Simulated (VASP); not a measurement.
# BaLaTe2 (a cell with a defect) in VASP: a series of runs

The runs below take BaLaTe2 (a cell with a defect) through single point, molecular dynamics, with PBE.

All numbers are computed with VASP 6.6.1; they aren't measurements. Logs are shortened: lines on timing, memory, paths and dates and some standing lists are left out, and cuts for length are marked.

### 1 The crystal as given

The cell holds a defect, 4 atoms: a = 4.930 Å, b = 4.847 Å, c = 6.922 Å, α = 88.98°, β = 90.05°, γ = 89.02°.

The cell was built by a generator and needn't be a form met in nature.

### 2 Single point, PBE

Contents of INCAR:

```
SYSTEM = BaLaTe2
PREC = Accurate ; ENCUT = 520
EDIFF = 1E-7 ; ISMEAR = -1
SIGMA = 0.05 ; LREAL = .FALSE.
LASPH = .TRUE. ; NELM = 80
ALGO = Normal ; ISIF = 2
LWAVE = .FALSE. ; LCHARG = .FALSE.
GGA = PE ; NBANDS = 24
```

Contents of KPOINTS:

```
regular mesh
0
G
  3 3 2
  0 0 0
```

Contents of POSCAR:

```
BaLaTe2
1.0
   -3.4565370000     -0.0023340000      3.5153950000
    3.3979840000      0.0434590000      3.4568420000
    0.0457930000      6.9218940000      0.0411250000
La Ba Te
1 1 2
Direct
    1.0000856422      0.9957861893      0.9946604683
    0.4437601045      0.4869908877      0.4992679170
    0.0151857609      0.0209725579      0.4951789203
    0.5116224887      0.5116805991      0.9857963730
```

Potentials or basis: VASP PAW PBE potentials, release 64 (La, Ba_sv, Te).

The run is started by

```bash
$ cat potpaw_PBE.64/La/POTCAR potpaw_PBE.64/Ba_sv/POTCAR potpaw_PBE.64/Te/POTCAR > POTCAR
$ mpirun -np 1 vasp_std > vasp.out
```

OUTCAR:

```text
SYSTEM = BaLaTe2
   PREC = Accurate
   ENCUT = 520
   EDIFF = 1E-7
   ISMEAR = -1
   LREAL = .FALSE.
   LASPH = .TRUE.
   NELM = 80
   ISIF = 2
   GGA = PE

 ion  position               nearest neighbor table
   1  0.000  0.996  0.995-   4 3.39   4 3.42   4 3.44   3 3.46   3 3.47   4 3.58
   2  0.444  0.487  0.499-   3 3.12   3 3.31   4 3.39   4 3.57   3 3.58   3 3.86
   3  0.015  0.021  0.495-   2 3.12   2 3.31   1 3.46   1 3.47   2 3.58   2 3.86
   4  0.512  0.512  0.986-   2 3.39   1 3.39   1 3.42   1 3.44   2 3.57   1 3.58

  LATTYP: Found a triclinic cell.
 ALAT       =     6.8549240398
 B/A-ratio  =     0.7192022249
 C/A-ratio  =     1.0098095322
 COS(alpha) =     0.0008752730
 COS(beta)  =     0.0132443207
 COS(gamma) =     0.7071648641

  Lattice vectors:

 A1 = (   6.8545210000,   0.0457930000,  -0.0585530000)
 A2 = (   3.4565370000,   0.0023340000,  -3.5153950000)
 A3 = (   0.0457930000,   6.9218940000,   0.0411250000)

Analysis of symmetry for initial positions (statically):
=====================================================================
 Subroutine PRICEL returns:
 Original cell was already a primitive cell.

 Routine SETGRP: Setting up the symmetry group for a
 triclinic supercell.

 Subroutine GETGRP returns: Found  1 space group operations
 (whereof  1 operations were pure point group operations)
 out of a pool of  2 trial point group operations.

The static configuration has the point symmetry C_1 .

Analysis of symmetry for dynamics (positions and initial velocities):
=====================================================================
 Subroutine PRICEL returns:
 Original cell was already a primitive cell.

 Routine SETGRP: Setting up the symmetry group for a
 triclinic supercell.

 Subroutine GETGRP returns: Found  1 space group operations
 (whereof  1 operations were pure point group operations)
 out of a pool of  2 trial point group operations.

The dynamic configuration has the point symmetry C_1 .

 Subroutine INISYM returns: Found  1 space group operations
 (whereof  1 operations are pure point group operations),
 and found     1 'primitive' translations

----------------------------------------------------------------------------------------

                                     Primitive cell

  volume of cell :     165.3782

  direct lattice vectors                    reciprocal lattice vectors
    -3.456537000 -0.002334000  3.515395000    -0.144675069  0.000112210  0.142210345
     3.397984000  0.043459000  3.456842000     0.147137188 -0.001832953  0.144672464
     0.045793000  6.921894000  0.041125000    -0.000972582  0.144480675 -0.000860372

  length of vectors
     4.930076621  4.847467438  6.922167638     0.202866139  0.206356084  0.144486511

  position of ions in fractional coordinates (direct lattice)
     0.000085642  0.995786189  0.994660468
     0.443760105  0.486990888  0.499267917
     0.015185761  0.020972558  0.495178920
     0.511622489  0.511680599  0.985796373

  ion indices of the primitive-cell ions
   primitive index   ion index
                 1           1
                 2           2
                 3           3
                 4           4

----------------------------------------------------------------------------------------

 KPOINTS: regular mesh

Automatic generation of k-mesh.
 Grid dimensions read from file:
 generate k-points for:    3    3    2

 Generating k-lattice:

  Cartesian coordinates                     Fractional coordinates (reciprocal lattice)
    -0.048225023  0.000037403  0.047403448     0.333333333 -0.000000000 -0.000000000
     0.049045729 -0.000610984  0.048224155     0.000000000  0.333333333  0.000000000
    -0.000486291  0.072240338 -0.000430186    -0.000000000  0.000000000  0.500000000

  Length of vectors
     0.067622046  0.068785361  0.072243255

  Shift w.r.t. Gamma in fractional coordinates (k-lattice)
     0.000000000  0.000000000  0.000000000

 Subroutine IBZKPT returns following result:
 ===========================================

 Found     10 irreducible k-points:

 Following reciprocal coordinates:
            Coordinates               Weight
  0.000000  0.000000  0.000000      1.000000
  0.333333  0.000000  0.000000      2.000000
 -0.000000  0.333333  0.000000      2.000000
  0.333333  0.333333 -0.000000      2.000000
 -0.333333  0.333333 -0.000000      2.000000
  0.000000 -0.000000  0.500000      1.000000
  0.333333  0.000000  0.500000      2.000000
  0.000000  0.333333  0.500000      2.000000
  0.333333  0.333333  0.500000      2.000000
 -0.333333  0.333333  0.500000      2.000000
   k-points           NKPTS =     10   k-points in BZ     NKDIM =     10   number of bands    NBANDS=     24
   number of dos      NEDOS =    301   number of ions     NIONS =      4
   total plane-waves  NPLWV =  77760
   dimension x,y,z NGX =    40 NGY =   36 NGZ =   54
   dimension x,y,z NGXF=    80 NGYF=   72 NGZF=  108
   ions per type =               1   1   2
   NGX,Y,Z   is equivalent  to a cutoff of  13.49, 12.35, 12.97 a.u.
   NGXF,Y,Z  is equivalent  to a cutoff of  26.98, 24.69, 25.94 a.u.
 SYSTEM =  BaLaTe2
   PREC   = accura    normal or accurate (medium, high low for compatibility)
   ISTART =      0    job   : 0-new  1-cont  2-samecut
   ICHARG =      2    charge: 1-file 2-atom 10-const
   ISPIN  =      1    spin polarized calculation?
   LNONCOLLINEAR =      F non collinear calculations
   LSORBIT =      F    spin-orbit coupling
   LASPH  =      T    aspherical Exc in radial PAW
   ENCUT  =  520.0 eV  38.22 Ry    6.18 a.u.   9.17  9.01 12.87*2*pi/ulx,y,z
   NELM   =     80;   NELMIN=  2; NELMDL= -5     # of ELM steps
   EDIFF  = 0.1E-06   stopping-criterion for ELM
   LREAL  =      F    real-space projection
   EDIFFG = 0.1E-05   stopping-criterion for IOM
   NSW    =      0    number of steps for IOM
   IBRION =     -1    ionic relax: 0-MD 1-quasi-New 2-CG
   NFREE  =      0    steps in history (QN), initial steepest desc. (CG)
   ISIF   =      2    stress and relaxation
   ISYM   =      2    0-nonsym 1-usesym 2-fastsym
   POTIM  = 0.5000    time-step for ionic-motion
   TEBEG  =    0.0;   TEEND  =   0.0 temperature during run
   PSTRESS=    0.0 pullay stress
   NELECT =      33.0000    total number of electrons
   NUPDOWN=      -1.0000    fix difference up-down
   EMIN   =  10.00;   EMAX   =-10.00  energy-range for DOS
   EFERMI =   0.00;   METHOD = LEGACY
   ISMEAR =    -1;   SIGMA  =   0.05  broadening in eV -4-tet -1-fermi 0-gaus
   EFERMI_NEDOS =   21; number of points for ismear=-14 and -15
   IALGO  =     38    algorithm
   IMIX   =      4    mixing-type and parameters
     AMIX     =   0.40;   BMIX     =  1.00
     AMIX_MAG =   1.60;   BMIX_MAG =  1.00
  volume/ion in A,a.u.               =      41.34       279.01
  Fermi-wavevector in a.u.,A,eV,Ry     =   0.956651  1.807808 12.451786  0.915180
  Thomas-Fermi vector in A             =   2.085598
   LORBIT       =      0    0 simple, 1 ext, 2 COOP (PROOUT), +10 PAW based schemes
   GGA     = PE    functional components
   LHFCALC =     F    Hartree Fock is set to
   AEXX    =    0.0000 exact exchange contribution
   IVDW    =     0    specifies the selected vdW correction
   LEPSILON=     F    determine dielectric tensor
   LRPA    =     F    only Hartree local field effects (RPA)
 non-spin polarized calculation
  energy-cutoff  :      520.00
  volume of cell :      165.38
 maximum number of plane-waves:      4467
 NGX is ok and might be reduce to    40
   NGX = 19   NGY = 19   NGZ = 25

 number of electron      32.9999998 magnetization

 Free energy of the ion-electron system (eV)
  ---------------------------------------------------
  ext. energy  EPLUGINS =         0.00000000
  ---------------------------------------------------
  free energy    TOTEN  =       -19.12780904 eV

  energy without entropy =      -19.10231358  energy(sigma->0) =      -19.11506131

 E-fermi :   5.4329     XC(G=0):  -8.5225

 val. band max:        5.4105211706   @ k =   0.3333   0.3333  -0.0000
 cond. band min:       5.5686377412   @ k =   0.3333   0.0000   0.0000
 fundamental gap:      0.1581165706
 Fermi energy:         5.4328909875

 k-point     1 :       0.0000    0.0000    0.0000
  band No.  band energies     occupation
      1     -28.9071      2.00000
      2     -23.1618      2.00000
      3     -12.5689      2.00000
      4     -12.5558      2.00000
      5     -12.5461      2.00000
      6      -8.5151      2.00000
[... 16 lines left out ...]
     23       5.9971      0.00003
     24       6.0085      0.00002

 k-point     2 :       0.3333    0.0000    0.0000
  band No.  band energies     occupation
      1     -28.9056      2.00000
      2     -23.1579      2.00000
      3     -12.6231      2.00000
      4     -12.5642      2.00000
      5     -12.5363      2.00000
      6      -8.7336      2.00000
[... 16 lines left out ...]
     23       6.0137      0.00002
     24       6.1491      0.00000

 k-point     3 :      -0.0000    0.3333    0.0000
  band No.  band energies     occupation
      1     -28.9052      2.00000
      2     -23.1564      2.00000
      3     -12.6213      2.00000
      4     -12.5633      2.00000
      5     -12.5437      2.00000
      6      -8.7685      2.00000
[... 16 lines left out ...]
     23       6.0104      0.00002
     24       6.1224      0.00000

 k-point     4 :       0.3333    0.3333   -0.0000
  band No.  band energies     occupation
      1     -28.9037      2.00000
      2     -23.1526      2.00000
      3     -12.6051      2.00000
      4     -12.5910      2.00000
      5     -12.5595      2.00000
      6      -8.7069      2.00000
[... 16 lines left out ...]
     23       6.0399      0.00001
     24       6.0428      0.00001

 k-point     5 :      -0.3333    0.3333   -0.0000
  band No.  band energies     occupation
      1     -28.9037      2.00000
      2     -23.1526      2.00000
      3     -12.6038      2.00000
      4     -12.5946      2.00000
      5     -12.5594      2.00000
      6      -8.7041      2.00000
[... 16 lines left out ...]
     23       6.0236      0.00001
     24       6.0367      0.00001

 k-point     6 :       0.0000   -0.0000    0.5000
  band No.  band energies     occupation
      1     -28.9071      2.00000
      2     -23.1617      2.00000
      3     -12.5791      2.00000
      4     -12.5555      2.00000
      5     -12.5458      2.00000
      6      -8.5936      2.00000
[... 16 lines left out ...]
     23       6.0237      0.00001
     24       6.1576      0.00000

 k-point     7 :       0.3333    0.0000    0.5000
  band No.  band energies     occupation
      1     -28.9056      2.00000
      2     -23.1578      2.00000
      3     -12.6239      2.00000
      4     -12.5760      2.00000
      5     -12.5361      2.00000
      6      -8.7179      2.00000
[... 16 lines left out ...]
     23       5.9693      0.00004
     24       6.3120      0.00000

 k-point     8 :       0.0000    0.3333    0.5000
  band No.  band energies     occupation
      1     -28.9052      2.00000
      2     -23.1564      2.00000
      3     -12.6221      2.00000
      4     -12.5753      2.00000
      5     -12.5435      2.00000
      6      -8.7528      2.00000
[... 16 lines left out ...]
     23       5.9715      0.00004
     24       6.3486      0.00000

 k-point     9 :       0.3333    0.3333    0.5000
  band No.  band energies     occupation
      1     -28.9037      2.00000
      2     -23.1526      2.00000
      3     -12.6053      2.00000
      4     -12.5906      2.00000
      5     -12.5711      2.00000
      6      -8.6962      2.00000
[... 16 lines left out ...]
     23       5.9804      0.00004
     24       6.2336      0.00000

 k-point    10 :      -0.3333    0.3333    0.5000
  band No.  band energies     occupation
      1     -28.9037      2.00000
      2     -23.1526      2.00000
      3     -12.6038      2.00000
      4     -12.5944      2.00000
      5     -12.5711      2.00000
      6      -8.6943      2.00000
[... 16 lines left out ...]
     23       5.9741      0.00004
     24       6.1881      0.00000

------------------------ aborting loop because EDIFF is reached ----------------------------------------

  FORCE on cell =-STRESS in cart. coord.  units (eV):
  Direction    XX          YY          ZZ          XY          YZ          ZX
  --------------------------------------------------------------------------------------
  -------------------------------------------------------------------------------------
  Total       -1.7645105     -2.5117373     -0.4226524     -0.2081405     -0.0403876      0.4786502
  in kB      -17.0945033    -24.3336050     -4.0946388     -2.0164562     -0.3912734      4.6371429
  external PRESSURE =     -15.1742490 kB  Pullay stress =       0.0000000 kB

 VOLUME and BASIS-vectors are now :
 -----------------------------------------------------------------------------
  energy-cutoff  :      520.00
  volume of cell :      165.38
      direct lattice vectors                 reciprocal lattice vectors
    -3.456537000 -0.002334000  3.515395000    -0.144675069  0.000112210  0.142210345
     3.397984000  0.043459000  3.456842000     0.147137188 -0.001832953  0.144672464
     0.045793000  6.921894000  0.041125000    -0.000972582  0.144480675 -0.000860372

 POSITION                                       TOTAL-FORCE (eV/Angst)
 -----------------------------------------------------------------------------------
      3.42892      6.92821      3.48348         0.068556     -0.045917      0.221571
      0.14378      3.47601      3.26397        -0.455712     -0.289352      1.326172
      0.04145      3.42845      0.14625         0.387733     -0.014465     -1.339270
      0.01538      6.84462      3.60790        -0.000577      0.349734     -0.208473
 -----------------------------------------------------------------------------------
    total drift:                               -0.000034     -0.000084      0.000050

  FREE ENERGIE OF THE ION-ELECTRON SYSTEM (eV)
  ---------------------------------------------------
  free  energy   TOTEN  =       -19.1278090368 eV

  energy  without entropy=      -19.1023135774  energy(sigma->0) =      -19.11506131
```

It took 34 s on 1 thread of AMD EPYC 9R45 (Zen 5), shared host; peak memory 0.25 GiB.

Results:

* Free energy: -19.1278 eV
* Pressure: -1.5 GPa
* Largest force: 1.432 eV/Å
* Band gap on the k mesh: none (metal or under the smearing width)

Forces on the atoms (eV/Å):
```
La   0.069 -0.046  0.222
Ba  -0.456 -0.289  1.326
Te   0.388 -0.014 -1.339
Te  -0.001  0.350 -0.208
```

Stress tensor (GPa, compression positive):
```
-1.71 -0.20  0.46
-0.20 -2.43 -0.04
 0.46 -0.04 -0.41
```

Levels at points of the mesh, in eV from the Fermi level:
```csv
k point,band 13,band 14,band 15,band 16,band 17,band 18,band 19,band 20
"(0.00, 0.00, 0.00)",-2.68,-2.29,-2.27,-2.17,-0.94,0.28,0.36,0.46
"(0.00, 0.00, 0.50)",-2.76,-2.70,-2.53,-2.34,-0.85,0.26,0.47,0.49
```

Caveat: the k mesh is coarse (spacing up to 0.45 Å⁻¹), so the values aren't converged. The run has no spin-orbit coupling, so splittings on Ba, La, Te are missing.

### 3 Single point, PBE

Contents of INCAR:

```
SYSTEM = BaLaTe2
ALGO = Normal
EDIFF = 1E-7
ENCUT = 520
GGA = PE
ISIF = 2
ISMEAR = -1
LASPH = .TRUE.
LCHARG = .TRUE.
LELF = .TRUE.
LREAL = .FALSE.
LVHAR = .TRUE.
LWAVE = .FALSE.
NBANDS = 24
NELM = 60
PREC = Accurate
SIGMA = 0.05
```

Contents of KPOINTS:

```
k-points
0
G
  3 3 2
  0 0 0
```

Contents of POSCAR:

```
BaLaTe2
1.0
   -3.4565370000     -0.0023340000      3.5153950000
    3.3979840000      0.0434590000      3.4568420000
    0.0457930000      6.9218940000      0.0411250000
La Ba Te
1 1 2
Direct
    0.9926235292      0.9920115525      1.0011917191
    0.4382161256      0.5016661482      0.4929510460
    0.0165326472      0.0216293504      0.4915493646
    0.5105498984      0.5183340985      0.9844220876
```

Potentials or basis: VASP PAW PBE potentials, release 64 (La, Ba_sv, Te).

The run is started by

```bash
$ cat potpaw_PBE.64/La/POTCAR potpaw_PBE.64/Ba_sv/POTCAR potpaw_PBE.64/Te/POTCAR > POTCAR
$ mpirun -np 1 vasp_std > vasp.out
```

Wall time 37 s (1 thread of AMD EPYC 9R45 (Zen 5), shared host); peak memory 0.25 GiB.

The run converged. Its results:

| Item | Value |
| --- | --- |
| Free energy | -19.1018 eV |
| Pressure | -1.4 GPa |
| Largest force | 1.390 eV/Å |
| Band gap on the k mesh | none (metal or under the smearing width) |

Forces on the atoms (eV/Å):
```
La   0.096 -0.162  0.365
Ba  -0.735 -0.161  1.168
Te   0.662  0.037 -1.215
Te  -0.023  0.286 -0.318
```

Stress tensor (GPa, compression positive):
```
-1.15 -0.21  0.58
-0.21 -2.47 -0.06
 0.58 -0.06 -0.63
```

Levels at points of the mesh, in eV from the Fermi level:
```csv
k point,band 14,band 15,band 16,band 17,band 18,band 19
"(0.00, 0.00, 0.00)",-2.32,-2.31,-2.19,-0.91,0.26,0.38
"(0.00, 0.00, 0.50)",-2.73,-2.54,-2.36,-0.81,0.26,0.47
```

Caveat: the k mesh is coarse (spacing up to 0.45 Å⁻¹), so the values aren't converged. Spin-orbit coupling is left out, which matters for the levels of Ba, La, Te.

### 4 Molecular dynamics, PBE

Contents of INCAR:

```
PREC = Accurate
ENCUT = 520
EDIFF = 1E-5
ISMEAR = -1
SIGMA = 0.05
LREAL = False
LASPH = True
NELM = 60
ALGO = Normal
ISIF = 2
LWAVE = False
LCHARG = False
GGA = PE
IBRION = 0
NSW = 40
POTIM = 1.5
TEBEG = 900.0
TEEND = 900.0
ISYM = 0
NELMIN = 4
RANDOM_SEED = 185980 0 0
MDALGO = 3
LANGEVIN_GAMMA = 10 10 10
```

Contents of KPOINTS:

```
Automatic mesh
0
Gamma
  3 3 2
```

Contents of POSCAR:

```
BaLaTe2
1.0
   -3.4565370000     -0.0023340000      3.5153950000
    3.3979840000      0.0434590000      3.4568420000
    0.0457930000      6.9218940000      0.0411250000
La Ba Te
1 1 2
Direct
    0.9998430000      0.9994610000      0.9859230000
    0.4605910000      0.4779910000      0.5051100000
    0.0061870000      0.0237820000      0.5007750000
    0.5115560000      0.5048500000      0.9837950000
```

The run is started by

```bash
$ cat potpaw_PBE.64/La/POTCAR potpaw_PBE.64/Ba_sv/POTCAR potpaw_PBE.64/Te/POTCAR > POTCAR
$ mpirun -np 1 vasp_std > vasp.out
```

Run time: 6.3 min. Hardware: 1 thread of AMD EPYC 9R45 (Zen 5), shared host; peak memory 0.32 GiB.

Step by step:
```tsv
step	potential energy change (eV)	largest force (eV/Å)	pressure (GPa)	volume (Å³)	temperature (K)
1	0.0000	1.1900	-1.68	165.38	1184
2	0.0054	1.2095	-1.66	165.38	1169
3	0.0121	1.2331	-1.64	165.38	1136
4	0.0179	1.2523	-1.63	165.38	1233
5	0.0221	1.2640	-1.62	165.38	1380
6	0.0266	1.2743	-1.60	165.38	1373
7	0.0319	1.2900	-1.59	165.38	1357
8	0.0374	1.3035	-1.57	165.38	1241
9	0.0423	1.3136	-1.56	165.38	1165
10	0.0459	1.3184	-1.54	165.38	1267
11	0.0496	1.3229	-1.53	165.38	1314
12	0.0501	1.3174	-1.53	165.38	1305
13	0.0499	1.3071	-1.53	165.38	1265
14	0.0509	1.2982	-1.52	165.38	1193
15	0.0536	1.2903	-1.51	165.38	1344
16	0.0552	1.2867	-1.51	165.38	1531
17	0.0553	1.2683	-1.50	165.38	1631
18	0.0548	1.2517	-1.50	165.38	1786
19	0.0552	1.2360	-1.49	165.38	1757
20	0.0553	1.2186	-1.49	165.38	1597
21	0.0576	1.2072	-1.48	165.38	1585
22	0.0594	1.1979	-1.47	165.38	1648
23	0.0613	1.1884	-1.46	165.38	1740
24	0.0643	1.1801	-1.45	165.38	1709
25	0.0676	1.1719	-1.43	165.38	1660
26	0.0704	1.1629	-1.42	165.38	1620
27	0.0750	1.1586	-1.40	165.38	1597
28	0.0821	1.1593	-1.37	165.38	1441
29	0.0908	1.1674	-1.34	165.38	1364
30	0.1001	1.1784	-1.31	165.38	1433
31	0.1073	1.1825	-1.28	165.38	1361
32	0.1152	1.1877	-1.25	165.38	1204
33	0.1231	1.1977	-1.22	165.38	1153
34	0.1305	1.2007	-1.19	165.38	1246
35	0.1411	1.2099	-1.15	165.38	1319
36	0.1520	1.2204	-1.10	165.38	1249
37	0.1604	1.2231	-1.06	165.38	1192
38	0.1705	1.2307	-1.02	165.38	1168
39	0.1785	1.2388	-0.99	165.38	1147
40	0.1888	1.2471	-0.94	165.38	1219
```

Caveat: the k mesh is coarse (spacing up to 0.45 Å⁻¹), so the values aren't converged. Spin-orbit coupling is left out, which matters for the levels of Ba, La, Te.
